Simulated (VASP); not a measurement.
OSZICAR of a VASP run on CoGa:

**OSZICAR**
```
       N       E                     dE             d eps       ncg     rms          rms(c)
DAV:   1    -0.713408006992E+02   -0.71341E+02   -0.15837E-02  8348   0.140E+00    0.746E-01
DAV:   2    -0.717723817065E+02   -0.43158E+00   -0.14373E+00  7688   0.114E+01    0.886E+00
DAV:   3    -0.713330728807E+02    0.43931E+00   -0.15236E+00  7212   0.860E+00    0.701E-01
DAV:   4    -0.713349818290E+02   -0.19089E-02   -0.41386E-02  5760   0.115E+00    0.273E-01
DAV:   5    -0.713351937135E+02   -0.21188E-03   -0.68335E-03  4860   0.581E-01    0.135E-01
DAV:   6    -0.713353068581E+02   -0.11314E-03   -0.16580E-03  5180   0.388E-01    0.193E-01
DAV:   7    -0.713350838161E+02    0.22304E-03   -0.67955E-04  4972   0.283E-01    0.351E-02
DAV:   8    -0.713350962092E+02   -0.12393E-04   -0.11268E-04  5236   0.603E-02    0.313E-02
DAV:   9    -0.713350899379E+02    0.62713E-05   -0.14647E-05  4892   0.409E-02    0.130E-02
DAV:  10    -0.713350905162E+02   -0.57832E-06   -0.10113E-05  4400   0.269E-02    0.845E-03
DAV:  11    -0.713350904281E+02    0.88148E-07   -0.25650E-06  3364   0.139E-02
   1 F= -.71335090E+02 E0= -.71336966E+02  d E =0.562658E-02
```

### Question
Which electronic solver shows in the log?

### Answer
It is blocked Davidson (ALGO = Normal, or the opening steps of other solvers). The INCAR had ALGO = Normal.

### Question
How was spin treated?

### Answer
Without spin polarisation: there is no mag entry.

### Question
Can the final energy be trusted as converged?

### Answer
The run converged. It stopped with EDIFF = 1E-6, NELM = 100 (PBE GGA, plane waves, VASP's PBE PAW potentials (set 64)).

The cell is a thin slab with vacuum, built from CoGa (CsCl type): (110) face. The run is not spin-polarised, so no magnetic state was tried.
